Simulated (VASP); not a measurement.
# C4SH4 in VASP: relaxation of the atoms with PBE+D3(BJ)

Aim: the relaxation of the atoms of C4SH4 with PBE+D3(BJ).

Everything below comes from runs of VASP 6.6.1. Logs are shortened: lines on timing, memory, paths and dates and some standing lists are left out, and cuts for length are marked.

### Step 1. The molecule as given

The cell holds a molecule in a box, 9 atoms: a = 14.657 Å, b = 15.157 Å, c = 15.657 Å, α = 90.00°, β = 90.00°, γ = 90.00°.

### Step 2. Relaxation of the atoms, PBE+D3(BJ)

Input file INCAR:

```
SYSTEM = H4C4S
PREC     = Accurate       ! precision mode
ENCUT    = 400            ! plane-wave cutoff, eV
EDIFF    = 1E-7           ! SCF threshold, eV
ISMEAR   = 0              ! smearing method
SIGMA    = 0.01           ! smearing width, eV
LREAL    = .FALSE.        ! projectors in reciprocal space
LASPH    = .TRUE.         ! aspherical terms in the spheres
NELM     = 60             ! most SCF steps
ALGO     = Normal         ! electronic algorithm
ISIF     = 2              ! what is computed and relaxed
LWAVE    = .FALSE.        ! write WAVECAR
LCHARG   = .FALSE.        ! write CHGCAR
GGA      = PE             ! functional
IVDW     = 12             ! dispersion correction
IBRION   = 2              ! ionic algorithm
NSW      = 120            ! ionic steps
EDIFFG   = -0.03          ! ionic threshold
ISYM     = 0
```

Input file KPOINTS:

```
Automatic mesh
0
G
  1 1 1
  0 0 0
```

Input file POSCAR:

```
H4C4S
1.0
   14.6568420615      0.0000000000      0.0000000000
    0.0000000000     15.1568420615      0.0000000000
    0.0000000000      0.0000000000     15.6568420615
C S H
4 1 4
Selective dynamics
Direct
    0.5057938059      0.5069026910      0.5631214570  F F F
    0.4589863082      0.4513924231      0.5051949465  T T T
    0.4734552645      0.4744271031      0.4226111728  T T T
    0.5545736560      0.5706306010      0.5230039971  T T T
    0.5444449849      0.5642661183      0.4137770550  T T T
    0.5029996865      0.4993930833      0.6313613136  T T T
    0.4166515972      0.3969989246      0.5245032870  T T T
    0.4469296276      0.4443430706      0.3658644755  T T T
    0.5961650691      0.6213355469      0.5505622955  T T T
```

Potentials or basis: VASP PAW PBE potentials, release 64 (C, S, H).

The run is started by

```console
$ cat potpaw_PBE.64/C/POTCAR potpaw_PBE.64/S/POTCAR potpaw_PBE.64/H/POTCAR > POTCAR
$ mpirun -np 1 vasp_gam > vasp.out
```

OUTCAR:

```text
SYSTEM = H4C4S
   PREC = Accurate
   ENCUT = 400
   EDIFF = 1E-7
   ISMEAR = 0
   LREAL = .FALSE.
   LASPH = .TRUE.
   NELM = 60
   ISIF = 2
   GGA = PE
   IVDW = 12
   IBRION = 2
   NSW = 120
   EDIFFG = -0.03
   ISYM = 0
 IVDW          = 12

 ion  position               nearest neighbor table
   1  0.506  0.507  0.563-   6 1.08   4 1.36   2 1.41
   2  0.459  0.451  0.505-   7 1.08   3 1.36   1 1.41
   3  0.473  0.474  0.423-   8 1.07   2 1.36   5 1.72
   4  0.555  0.571  0.523-   9 1.07   1 1.36   5 1.72
   5  0.544  0.564  0.414-   3 1.72   4 1.72
   6  0.503  0.499  0.631-   1 1.08
   7  0.417  0.397  0.525-   2 1.08
   8  0.447  0.444  0.366-   3 1.07
   9  0.596  0.621  0.551-   4 1.07

IMPORTANT INFORMATION: All symmetrisations will be switched off!
NOSYMM: (Re-)initialisation of all symmetry stuff for point group C_1.

----------------------------------------------------------------------------------------

                                     Primitive cell

  volume of cell :    3478.1900

  direct lattice vectors                    reciprocal lattice vectors
    14.656842062  0.000000000  0.000000000     0.068227521  0.000000000  0.000000000
     0.000000000 15.156842062  0.000000000     0.000000000  0.065976804  0.000000000
     0.000000000  0.000000000 15.656842062     0.000000000  0.000000000  0.063869840

  length of vectors
    14.656842062 15.156842062 15.656842062     0.068227521  0.065976804  0.063869840

  position of ions in fractional coordinates (direct lattice)
     0.505793806  0.506902691  0.563121457
     0.458986308  0.451392423  0.505194946
     0.473455264  0.474427103  0.422611173
     0.554573656  0.570630601  0.523003997
     0.544444985  0.564266118  0.413777055
     0.502999686  0.499393083  0.631361314
     0.416651597  0.396998925  0.524503287
     0.446929628  0.444343071  0.365864475
     0.596165069  0.621335547  0.550562296

  ion indices of the primitive-cell ions
   primitive index   ion index
                 1           1
                 2           2
                 3           3
                 4           4
                 5           5
                 6           6
                 7           7
                 8           8
                 9           9

----------------------------------------------------------------------------------------

 KPOINTS: Automatic mesh

Automatic generation of k-mesh.
 Grid dimensions read from file:
 generate k-points for:    1    1    1

 Generating k-lattice:

[... 30 lines left out ...]
   ICHARG =      2    charge: 1-file 2-atom 10-const
   ISPIN  =      1    spin polarized calculation?
   LNONCOLLINEAR =      F non collinear calculations
   LSORBIT =      F    spin-orbit coupling
   LASPH  =      T    aspherical Exc in radial PAW
   ENCUT  =  400.0 eV  29.40 Ry    5.42 a.u.  23.90 24.72 25.53*2*pi/ulx,y,z
   NELM   =     60;   NELMIN=  2; NELMDL= -5     # of ELM steps
   EDIFF  = 0.1E-06   stopping-criterion for ELM
   LREAL  =      F    real-space projection
   EDIFFG = -.3E-01   stopping-criterion for IOM
   NSW    =    120    number of steps for IOM
   IBRION =      2    ionic relax: 0-MD 1-quasi-New 2-CG
   NFREE  =      1    steps in history (QN), initial steepest desc. (CG)
   ISIF   =      2    stress and relaxation
   ISYM   =      0    0-nonsym 1-usesym 2-fastsym
   POTIM  = 0.5000    time-step for ionic-motion
   TEBEG  =    0.0;   TEEND  =   0.0 temperature during run
   PSTRESS=    0.0 pullay stress
   NELECT =      26.0000    total number of electrons
   NUPDOWN=      -1.0000    fix difference up-down
   EMIN   =  10.00;   EMAX   =-10.00  energy-range for DOS
   EFERMI =   0.00;   METHOD = LEGACY
   ISMEAR =     0;   SIGMA  =   0.01  broadening in eV -4-tet -1-fermi 0-gaus
   EFERMI_NEDOS =   21; number of points for ismear=-14 and -15
   IALGO  =     38    algorithm
   IMIX   =      4    mixing-type and parameters
     AMIX     =   0.40;   BMIX     =  1.00
     AMIX_MAG =   1.60;   BMIX_MAG =  1.00
  volume/ion in A,a.u.               =     386.47      2608.00
  Fermi-wavevector in a.u.,A,eV,Ry     =   0.320097  0.604895  1.394081  0.102462
  Thomas-Fermi vector in A             =   1.206409
   LORBIT       =      0    0 simple, 1 ext, 2 COOP (PROOUT), +10 PAW based schemes
   GGA     = PE    functional components
   LHFCALC =     F    Hartree Fock is set to
   AEXX    =    0.0000 exact exchange contribution
   IVDW    =    12    specifies the selected vdW correction
   LEPSILON=     F    determine dielectric tensor
   LRPA    =     F    only Hartree local field effects (RPA)
 conjugate gradient relaxation of ions
 non-spin polarized calculation
 Gauss-broadening in eV      SIGMA  =   0.01
  energy-cutoff  :      400.00
  volume of cell :     3478.19
 maximum number of plane-waves:     31563
 NGX is ok and might be reduce to    96
   NGX = 47   NGY = 49   NGZ = 51

--------------------------------------- Ionic step        1  -------------------------------------------

 number of electron      26.0000002 magnetization

 Free energy of the ion-electron system (eV)
  ---------------------------------------------------
  ext. energy  EPLUGINS =         0.00000000
  ---------------------------------------------------
  free energy    TOTEN  =       -54.21846790 eV

  energy without entropy =      -54.21846790  energy(sigma->0) =      -54.21846790

------------------------ aborting loop because EDIFF is reached ----------------------------------------

 Edisp (eV)   -0.23339

 E8    (eV) :    -0.0762
[... 126 lines left out ...]
  FREE ENERGIE OF THE ION-ELECTRON SYSTEM (eV)
  ---------------------------------------------------
  free  energy   TOTEN  =       -54.4780321014 eV

  energy  without entropy=      -54.4780321014  energy(sigma->0) =      -54.47803210

[... ionic steps 4 to 13 ...]

--------------------------------------- Ionic step       14  -------------------------------------------

 number of electron      26.0000000 magnetization

------------------------ aborting loop because EDIFF is reached ----------------------------------------
[... 89 lines left out ...]
--------------------------------------- Ionic step       16  -------------------------------------------

 number of electron      26.0000000 magnetization

 Free energy of the ion-electron system (eV)
  ---------------------------------------------------
  ext. energy  EPLUGINS =         0.00000000
  ---------------------------------------------------
  free energy    TOTEN  =       -54.25691338 eV

  energy without entropy =      -54.25691338  energy(sigma->0) =      -54.25691338

 E-fermi :  -5.6041     XC(G=0):  -0.4656

 val. band max:       -5.7093489105   @ k =   0.0000   0.0000   0.0000
 cond. band min:      -1.2203635146   @ k =   0.0000   0.0000   0.0000
 fundamental gap:      4.4889853959
 Fermi energy:        -5.6040986878

 k-point     1 :       0.0000    0.0000    0.0000
  band No.  band energies     occupation
      1     -21.8092      2.00000
      2     -18.0754      2.00000
      3     -17.6950      2.00000
      4     -13.7071      2.00000
      5     -13.4425      2.00000
      6     -12.5210      2.00000
[... 10 lines left out ...]
     17       0.2923      0.00000
[... 39 lines left out ...]
  FREE ENERGIE OF THE ION-ELECTRON SYSTEM (eV)
  ---------------------------------------------------
  free  energy   TOTEN  =       -54.4898411223 eV

  energy  without entropy=      -54.4898411223  energy(sigma->0) =      -54.48984112

 reached required accuracy - stopping structural energy minimisation
```

Run time: 17 min. Hardware: 1 thread of Intel Xeon 6975P-C (Granite Rapids), shared host; peak memory 2 GiB.

Results:

```
Free energy                     : -54.4898 eV
Energy gained by relaxing       : 4.2 meV/atom
Ionic steps                     : 16
Gap between the frontier levels : 4.49 eV
Dispersion energy per atom      : -0.026 eV
```

The path:
```tsv
step	energy change (eV)	largest force (eV/Å)	pressure (GPa)
1	0.0000	0.7648	0.05
2	0.0125	1.5803	-0.04
3	-0.0262	0.4912	0.01
4	-0.0215	1.1076	-0.03
5	-0.0326	0.3927	-0.01
6	-0.0348	0.2874	-0.05
7	-0.0366	0.2018	-0.03
8	-0.0373	0.1343	-0.03
9	-0.0373	0.1361	-0.03
10	-0.0375	0.0911	-0.03
11	-0.0376	0.0907	-0.03
12	-0.0377	0.0847	-0.03
13	-0.0377	0.0850	-0.03
14	-0.0378	0.0936	-0.03
15	-0.0379	0.1061	-0.03
16	-0.0380	0.0655	-0.03
```

Final structure:
```
C S H
1.0
    14.65684    0.00000    0.00000
     0.00000   15.15684    0.00000
     0.00000    0.00000   15.65684
C S H
4 1 4
Direct
  0.50579 0.50690 0.56312
  0.45868 0.45103 0.50495
  0.47334 0.47435 0.42113
  0.55526 0.57150 0.52242
  0.54425 0.56402 0.41362
  0.50334 0.49977 0.63235
  0.41571 0.39585 0.52411
  0.44635 0.44377 0.36369
  0.59733 0.62279 0.55067
```

Caveat: the cutoff is under 1.25 times the usual one of these potentials, so pressure, stress and relaxed cells hold a basis-set (Pulay) error. PBE gaps usually lie below the measured ones, often by a third to a half.
